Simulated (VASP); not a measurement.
Data:

```
CELL_PARAMETERS angstrom
      0.00000     3.24450     3.24450
      3.24450     0.00000     3.24450
      3.24450     3.24450     0.00000
ATOMIC_POSITIONS crystal
  Sn 0.00000 0.00000 0.00000
  Sn 0.25000 0.25000 0.25000
```

Calculation: vdW-DF-cx, VASP's PBE PAW potentials (set 64) (plane waves; VASP 6.6.1). Numerical set-up: 520 eV cut-off, 6×6×6 Γ-centred mesh, Gaussian smearing of 0.050 eV, potentials Sn_d.

Energy and stress use the plane-wave basis of the starting cell.

The ions, cell shape and volume are relaxed. What does this cell relax into?

```
CELL_PARAMETERS angstrom
      0.00000     3.27694     3.27694
      3.27694     0.00000     3.27694
      3.27694     3.27694     0.00000
ATOMIC_POSITIONS crystal
  Sn 0.00000 0.00000 0.00000
  Sn 0.25000 0.25000 0.25000
```
Space group Fd-3m (227), at a tolerance of 0.03 Å.

How do energy and volume change from the first to the last step?

The energy (σ→0) changes by -4.1 meV/atom and the volume by +3.0 %, in 3 ionic steps.

The crystal is elemental Sn in the diamond structure, grey tin, stable below 13 °C. This run relaxes it. Symmetry was kept, so distortions that lower it aren't found.
